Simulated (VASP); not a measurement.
Data:

```
W
1.0
    5.03623     0.00000     0.00000
    0.00000     5.03623     0.00000
    0.00000     0.00000     5.03623
W
8
Direct
  0.00000   0.00000   0.00000
  0.50000   0.50000   0.50000
  0.00000   0.50000   0.25000
  0.00000   0.50000   0.75000
  0.25000   0.00000   0.50000
  0.75000   0.00000   0.50000
  0.50000   0.75000   0.00000
  0.50000   0.25000   0.00000
```

These are PBEsol GGA, VASP's PBE PAW potentials (set 64) (plane waves; VASP) values and carry that method's errors. Settings: 400 eV cut-off, 7×7×7 Γ-centred mesh, tetrahedra with Blöchl corrections, potentials W_sv.

Unless said otherwise, spin-orbit coupling is left out, though it shifts the bands of the heavy elements here.

### Question
Tabulate the total density of states (states/eV per cell) against energy (eV; zero at the valence-band maximum or, without a gap, the Fermi level), up to about 1 eV above the zero.

### Answer

(E (eV), DOS (states/eV)): (-9.99, 0.00); (-9.77, 0.00); (-9.67, 0.00); (-9.45, 0.00); (-9.35, 0.01); (-9.13, 0.14); (-8.92, 0.26); (-8.81, 0.30); (-8.60, 0.40); (-8.49, 0.44); (-8.28, 0.49); (-8.06, 0.58); (-7.96, 0.61); (-7.74, 0.86); (-7.63, 0.99); (-7.42, 0.92); (-7.21, 0.89); (-7.10, 0.85); (-6.89, 0.87); (-6.78, 1.21); (-6.57, 1.46); (-6.46, 1.77); (-6.24, 2.10); (-6.03, 3.16); (-5.92, 3.17); (-5.71, 5.78); (-5.60, 7.85); (-5.39, 8.79); (-5.17, 4.51); (-5.07, 5.98); (-4.85, 8.31); (-4.75, 6.28); (-4.53, 5.42); (-4.32, 2.94); (-4.21, 3.59); (-4.00, 5.17); (-3.89, 5.70); (-3.68, 7.52); (-3.46, 7.12); (-3.36, 10.4); (-3.14, 10.8); (-3.04, 13.7); (-2.82, 14.6); (-2.61, 11.1); (-2.50, 7.12); (-2.29, 11.6); (-2.18, 9.31); (-1.97, 7.78); (-1.75, 9.14); (-1.64, 9.10); (-1.43, 10.1); (-1.32, 7.11); (-1.11, 9.48); (-0.90, 6.52); (-0.79, 6.38); (-0.57, 5.57); (-0.47, 3.69); (-0.25, 3.41); (-0.04, 2.22); (0.07, 3.10); (0.28, 3.90); (0.39, 4.93); (0.60, 8.58); (0.71, 7.67); (0.92, 3.92); (1.14, 6.45)
Within 2 eV below the Fermi level the largest weight inside VASP's projection spheres is W d.

This is the A15 phase (β-W), not the bcc ground state. The structure comes from a measured W entry (Pm-3n) of the Crystallography Open Database, whose conditions weren't checked. It was relaxed first.
